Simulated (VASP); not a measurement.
# TiSb (F-43m) in VASP: notebook

TiSb is run at these levels: PBE; tasks: single point.

Everything below comes from runs of VASP 6.6.1. Logs are shortened: lines on timing, memory, paths and dates and some standing lists are left out, and cuts for length are marked.

**1. The cell of the first run**

The structure is cubic, space group F-43m (No. 216). The conventional cell has a = 6.187 Å, b = 6.187 Å, c = 6.187 Å, α = 90.00°, β = 90.00°, γ = 90.00°. Ti (site symmetry -43m) has 4 Sb at 2.68 Å within 3.5 Å. Within 3.5 Å of Sb (site symmetry -43m) lie 4 Ti at 2.68 Å.

**2. Single point, PBE**

Contents of INCAR:

```
ALGO = Normal
EDIFF = 1E-6
ENCUT = 500
GGA = PE
GGA_COMPAT = F
ISIF = 2
ISMEAR = 0
LASPH = T
LCHARG = T
LELF = T
LREAL = F
LVHAR = T
LWAVE = F
NBANDS = 16
NELM = 120
PREC = Accurate
SIGMA = 0.05
```

Contents of KPOINTS:

```
k-points
0
Gamma
  10 10 10
```

Contents of POSCAR:

```
TiSb
1.0
    0.0000000000      3.0934245977      3.0934245977
    3.0934245977      0.0000000000      3.0934245977
    3.0934245977      3.0934245977      0.0000000000
Ti Sb
1 1
Direct
    0.0000000000      0.0000000000      0.0000000000
    0.2500000000      0.2500000000      0.2500000000
```

Potentials or basis: VASP PAW PBE potentials, release 64 (Ti_sv, Sb).

Command:

```console
cat potpaw_PBE.64/Ti_sv/POTCAR potpaw_PBE.64/Sb/POTCAR > POTCAR
mpirun -np 1 vasp_std > vasp.out
```

OUTCAR:

```text
EDIFF = 1E-6
   ENCUT = 500
   GGA = PE
   ISIF = 2
   ISMEAR = 0
   LASPH = T
   LREAL = F
   NELM = 120
   PREC = Accurate

 ion  position               nearest neighbor table
   1  0.000  0.000  0.000-   2 2.68   2 2.68   2 2.68   2 2.68
   2  0.250  0.250  0.250-   1 2.68   1 2.68   1 2.68   1 2.68

  LATTYP: Found a face centered cubic cell.
 ALAT       =     6.1868491954

  Lattice vectors:

 A1 = (   0.0000000000,   3.0934245977,   3.0934245977)
 A2 = (   3.0934245977,   0.0000000000,   3.0934245977)
 A3 = (   3.0934245977,   3.0934245977,   0.0000000000)

Analysis of symmetry for initial positions (statically):
=====================================================================
 Subroutine PRICEL returns:
 Original cell was already a primitive cell.

 Routine SETGRP: Setting up the symmetry group for a
 face centered cubic supercell.

 Subroutine GETGRP returns: Found 24 space group operations
 (whereof 24 operations were pure point group operations)
 out of a pool of 48 trial point group operations.

The static configuration has the point symmetry T_d .

Analysis of symmetry for dynamics (positions and initial velocities):
=====================================================================
 Subroutine PRICEL returns:
 Original cell was already a primitive cell.

 Routine SETGRP: Setting up the symmetry group for a
 face centered cubic supercell.

 Subroutine GETGRP returns: Found 24 space group operations
 (whereof 24 operations were pure point group operations)
 out of a pool of 48 trial point group operations.

The dynamic configuration has the point symmetry T_d .

 Subroutine INISYM returns: Found 24 space group operations
 (whereof 24 operations are pure point group operations),
 and found     1 'primitive' translations

----------------------------------------------------------------------------------------

                                     Primitive cell

  volume of cell :      59.2037

  direct lattice vectors                    reciprocal lattice vectors
     0.000000000  3.093424598  3.093424598    -0.161633162  0.161633162  0.161633162
     3.093424598  0.000000000  3.093424598     0.161633162 -0.161633162  0.161633162
     3.093424598  3.093424598  0.000000000     0.161633162  0.161633162 -0.161633162

  length of vectors
     4.374763020  4.374763020  4.374763020     0.279956849  0.279956849  0.279956849

  position of ions in fractional coordinates (direct lattice)
     0.000000000  0.000000000  0.000000000
     0.250000000  0.250000000  0.250000000

  ion indices of the primitive-cell ions
   primitive index   ion index
                 1           1
                 2           2

----------------------------------------------------------------------------------------

 KPOINTS: k-points

Automatic generation of k-mesh.
 Grid dimensions read from file:
 generate k-points for:   10   10   10

 Generating k-lattice:

  Cartesian coordinates                     Fractional coordinates (reciprocal lattice)
    -0.016163316  0.016163316  0.016163316     0.100000000  0.000000000  0.000000000
     0.016163316 -0.016163316  0.016163316     0.000000000  0.100000000  0.000000000
     0.016163316  0.016163316 -0.016163316     0.000000000  0.000000000  0.100000000

  Length of vectors
     0.027995685  0.027995685  0.027995685

  Shift w.r.t. Gamma in fractional coordinates (k-lattice)
     0.000000000  0.000000000  0.000000000

 Subroutine IBZKPT returns following result:
 ===========================================

 Found     47 irreducible k-points:

 Following reciprocal coordinates:
            Coordinates               Weight
  0.000000  0.000000  0.000000      1.000000
  0.100000  0.000000  0.000000      8.000000
  0.200000  0.000000  0.000000      8.000000
  0.300000  0.000000  0.000000      8.000000
  0.400000  0.000000  0.000000      8.000000
  0.500000  0.000000  0.000000      4.000000
[... 16 lines left out ...]
  0.300000  0.300000  0.000000      6.000000
  0.400000  0.300000  0.000000     24.000000
 [... further k-points ...]
   k-points           NKPTS =     47   k-points in BZ     NKDIM =     47   number of bands    NBANDS=     16
   number of dos      NEDOS =    301   number of ions     NIONS =      2
   total plane-waves  NPLWV =  32768
   dimension x,y,z NGX =    32 NGY =   32 NGZ =   32
   dimension x,y,z NGXF=    64 NGYF=   64 NGZF=   64
   ions per type =               1   1
   NGX,Y,Z   is equivalent  to a cutoff of  12.16, 12.16, 12.16 a.u.
   NGXF,Y,Z  is equivalent  to a cutoff of  24.32, 24.32, 24.32 a.u.
 SYSTEM =  unknown system
   PREC   = accura    normal or accurate (medium, high low for compatibility)
   ISTART =      0    job   : 0-new  1-cont  2-samecut
   ICHARG =      2    charge: 1-file 2-atom 10-const
   ISPIN  =      1    spin polarized calculation?
   LNONCOLLINEAR =      F non collinear calculations
   LSORBIT =      F    spin-orbit coupling
   LASPH  =      T    aspherical Exc in radial PAW
   ENCUT  =  500.0 eV  36.75 Ry    6.06 a.u.   7.98  7.98  7.98*2*pi/ulx,y,z
   NELM   =    120;   NELMIN=  2; NELMDL= -5     # of ELM steps
   EDIFF  = 0.1E-05   stopping-criterion for ELM
   LREAL  =      F    real-space projection
   EDIFFG = 0.1E-04   stopping-criterion for IOM
   NSW    =      0    number of steps for IOM
   IBRION =     -1    ionic relax: 0-MD 1-quasi-New 2-CG
   NFREE  =      0    steps in history (QN), initial steepest desc. (CG)
   ISIF   =      2    stress and relaxation
   ISYM   =      2    0-nonsym 1-usesym 2-fastsym
   POTIM  = 0.5000    time-step for ionic-motion
   TEBEG  =    0.0;   TEEND  =   0.0 temperature during run
   PSTRESS=    0.0 pullay stress
   NELECT =      17.0000    total number of electrons
   NUPDOWN=      -1.0000    fix difference up-down
   EMIN   =  10.00;   EMAX   =-10.00  energy-range for DOS
   EFERMI =   0.00;   METHOD = LEGACY
   ISMEAR =     0;   SIGMA  =   0.05  broadening in eV -4-tet -1-fermi 0-gaus
   EFERMI_NEDOS =   21; number of points for ismear=-14 and -15
   IALGO  =     38    algorithm
   IMIX   =      4    mixing-type and parameters
     AMIX     =   0.40;   BMIX     =  1.00
     AMIX_MAG =   1.60;   BMIX_MAG =  1.00
  volume/ion in A,a.u.               =      29.60       199.76
  Fermi-wavevector in a.u.,A,eV,Ry     =   1.080044  2.040988 15.871140  1.166496
  Thomas-Fermi vector in A             =   2.216025
   LORBIT       =      0    0 simple, 1 ext, 2 COOP (PROOUT), +10 PAW based schemes
   GGA     = PE    functional components
   LHFCALC =     F    Hartree Fock is set to
   AEXX    =    0.0000 exact exchange contribution
   IVDW    =     0    specifies the selected vdW correction
   LEPSILON=     F    determine dielectric tensor
   LRPA    =     F    only Hartree local field effects (RPA)
 non-spin polarized calculation
 Gauss-broadening in eV      SIGMA  =   0.05
  energy-cutoff  :      500.00
  volume of cell :       59.20
 maximum number of plane-waves:      1524
   NGX = 15   NGY = 15   NGZ = 15

 number of electron      16.9999995 magnetization

 Free energy of the ion-electron system (eV)
  ---------------------------------------------------
  ext. energy  EPLUGINS =         0.00000000
  ---------------------------------------------------
  free energy    TOTEN  =       -11.45086873 eV

  energy without entropy =      -11.44833919  energy(sigma->0) =      -11.44960396

 E-fermi :   5.2509     XC(G=0):  -9.1208

 val. band max:        5.2423965270   @ k =   0.4000   0.2000   0.0000
 cond. band min:       5.2554234221   @ k =  -0.3000   0.3000   0.0000
 fundamental gap:      0.0130268951
 Fermi energy:         5.2508986127

 k-point     1 :       0.0000    0.0000    0.0000
  band No.  band energies     occupation
      1     -52.3812      2.00000
      2     -28.6449      2.00000
      3     -28.6449      2.00000
      4     -28.6449      2.00000
      5      -4.7819      2.00000
      6       3.2556      2.00000
[... 8 lines left out ...]
     15      11.3474      0.00000
     16      11.3474      0.00000

 k-point     2 :       0.1000    0.0000    0.0000
  band No.  band energies     occupation
      1     -52.3811      2.00000
      2     -28.6462      2.00000
      3     -28.6451      2.00000
      4     -28.6451      2.00000
      5      -4.7046      2.00000
      6       3.0711      2.00000
[... 8 lines left out ...]
     15      11.5745      0.00000
     16      11.5857      0.00000

 k-point     3 :       0.2000    0.0000    0.0000
  band No.  band energies     occupation
      1     -52.3809      2.00000
      2     -28.6498      2.00000
      3     -28.6457      2.00000
      4     -28.6457      2.00000
      5      -4.4894      2.00000
      6       2.6162      2.00000
[... 8 lines left out ...]
     15      11.9466      0.00000
     16      11.9981      0.00000

 k-point     4 :       0.3000    0.0000    0.0000
  band No.  band energies     occupation
      1     -52.3806      2.00000
      2     -28.6541      2.00000
      3     -28.6464      2.00000
      4     -28.6464      2.00000
      5      -4.1911      2.00000
      6       2.0754      2.00000
[... 8 lines left out ...]
     15      12.1814      0.00000
     16      12.1814      0.00000

 k-point     5 :       0.4000    0.0000    0.0000
  band No.  band energies     occupation
      1     -52.3804      2.00000
      2     -28.6576      2.00000
      3     -28.6469      2.00000
      4     -28.6469      2.00000
      5      -3.9139      2.00000
      6       1.6279      2.00000
[... 8 lines left out ...]
     15      12.1654      0.00000
     16      12.1654      0.00000

 k-point     6 :       0.5000    0.0000    0.0000
  band No.  band energies     occupation
      1     -52.3803      2.00000
      2     -28.6589      2.00000
      3     -28.6471      2.00000
      4     -28.6471      2.00000
      5      -3.7966      2.00000
      6       1.4495      2.00000
[... 8 lines left out ...]
     15      12.1408      0.00000
     16      12.1408      0.00000
[... 267 lines left out ...]
 k-point    21 :      -0.3000    0.2000    0.0000
  band No.  band energies     occupation
      1     -52.3803      2.00000
      2     -28.6563      2.00000
      3     -28.6498      2.00000
      4     -28.6472      2.00000
      5      -3.8284      2.00000
      6       1.9675      2.00000
[... 8 lines left out ...]
     15      11.9378      0.00000
     16      12.7241      0.00000

 k-point    22 :      -0.2000    0.2000    0.0000
  band No.  band energies     occupation
      1     -52.3805      2.00000
      2     -28.6539      2.00000
      3     -28.6486      2.00000
      4     -28.6464      2.00000
      5      -4.0896      2.00000
      6       2.1857      2.00000
[... 8 lines left out ...]
     15      11.5623      0.00000
     16      12.4063      0.00000

 k-point    23 :       0.3000    0.3000    0.0000
  band No.  band energies     occupation
      1     -52.3804      2.00000
      2     -28.6543      2.00000
      3     -28.6483      2.00000
      4     -28.6483      2.00000
      5      -3.9893      2.00000
      6       2.0144      2.00000
[... 8 lines left out ...]
     15      10.8716      0.00000
     16      14.3900      0.00000

 k-point    24 :       0.4000    0.3000    0.0000
  band No.  band energies     occupation
      1     -52.3803      2.00000
      2     -28.6564      2.00000
      3     -28.6492      2.00000
      4     -28.6489      2.00000
      5      -3.7689      2.00000
      6       1.8121      2.00000
[... 8 lines left out ...]
     15      10.9395      0.00000
     16      14.1806      0.00000

 [... further k-points ...]
[... 5 lines left out ...]
  --------------------------------------------------------------------------------------
  -------------------------------------------------------------------------------------
  Total        0.7667832      0.7667832      0.7667832      0.0000000      0.0000000      0.0000000
  in kB       20.7507858     20.7507858     20.7507858      0.0000000      0.0000000      0.0000000
  external PRESSURE =      20.7507858 kB  Pullay stress =       0.0000000 kB

 VOLUME and BASIS-vectors are now :
 -----------------------------------------------------------------------------
  energy-cutoff  :      500.00
  volume of cell :       59.20
      direct lattice vectors                 reciprocal lattice vectors
     0.000000000  3.093424598  3.093424598    -0.161633162  0.161633162  0.161633162
     3.093424598  0.000000000  3.093424598     0.161633162 -0.161633162  0.161633162
     3.093424598  3.093424598  0.000000000     0.161633162  0.161633162 -0.161633162

 POSITION                                       TOTAL-FORCE (eV/Angst)
 -----------------------------------------------------------------------------------
      0.00000      0.00000      0.00000        -0.000000     -0.000000     -0.000000
      1.54671      1.54671      1.54671         0.000000      0.000000      0.000000
 -----------------------------------------------------------------------------------
    total drift:                                0.000000      0.000000      0.000000

  FREE ENERGIE OF THE ION-ELECTRON SYSTEM (eV)
  ---------------------------------------------------
  free  energy   TOTEN  =       -11.4508687345 eV

  energy  without entropy=      -11.4483391947  energy(sigma->0) =      -11.44960396
```

Wall time 56 s (1 thread of AMD EPYC 7R13, shared host); peak memory 0.17 GiB.

What came out:

```yaml
Free_energy: -11.4509 eV
Pressure: 2.1 GPa
```

Levels at points of the mesh, in eV from the Fermi level:
```
           k point  band 5  band 6  band 7  band 8  band 9  band 10  band 11  band 12
(0.00, 0.00, 0.00)  -10.03   -2.00   -2.00   -2.00    0.32     0.32     3.36     4.23
(0.50, 0.00, 0.00)   -9.05   -3.80   -1.79   -1.79    0.44     0.44     0.47     2.49
(0.50, 0.50, 0.00)   -8.70   -3.79   -1.52   -1.52   -0.46     0.57     0.59     0.93
```

Caveat: spin-orbit coupling is left out, which moves the levels of the heavy elements.

[end of part 1 of 2]
